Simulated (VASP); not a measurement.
A convergence study with VASP on PbF₂ (fluorite): one setting is varied, all else stays as given below, so the limit is that of these other settings. The cell's lengths are 1 % over those of the tabulated start and one atom is moved, so it is off equilibrium.

```
PbF2
1.0
    0.00000     2.99970     2.99970
    2.99970     0.00000     2.99970
    2.99970     2.99970     0.00000
Pb F
1 2
Direct
  0.00000   0.00000   0.00000
  0.25000   0.25000   0.25000
  0.73990   0.76010   0.76010
```

Method: PBE GGA, VASP's PBE PAW potentials (set 64) (plane waves; VASP). The tightest run used: 1000 eV cut-off, 7×7×7 Γ-centred mesh, Gaussian smearing of 0.050 eV, potentials Pb_d F.

Gaps are read on the run's mesh, which can miss a band edge.

```csv
setting,E (eV/atom),pressure (GPa),largest force (eV/Å),gap on the mesh (eV),plane waves
ENCUT = 250,-4.9309,-104.38,0.070,4.559,531
ENCUT = 300,-4.8802,-48.12,0.134,4.561,646
ENCUT = 350,-4.8089,-19.84,0.151,4.476,821
ENCUT = 400,-4.7919,-6.88,0.131,4.451,990
ENCUT = 450,-4.7843,-1.77,0.136,4.438,1211
ENCUT = 500,-4.7822,-0.27,0.136,4.433,1383
ENCUT = 550,-4.7824,-0.06,0.136,4.432,1600
```

These are the cheaper rows. Estimate the results at ENCUT = 1000, and how far the last row shown lies from them.

| quantity | tightest run | last row shown is off by |
|---|---|---|
| E (eV/atom) | -4.7854 | 0.0030 |
| pressure (GPa) | 0.12 | -0.18 |
| largest force (eV/Å) | 0.137 | 0.000 |
| gap on the mesh (eV) | 4.436 | -0.004 |

Left out are rungs that failed or repeat a setting and relaxations that didn't move; long series are thinned to 24 rows.

The compound is PbF2 in the fluorite structure, the β form. The cell was not relaxed at this level, it is distorted from the ideal structure.
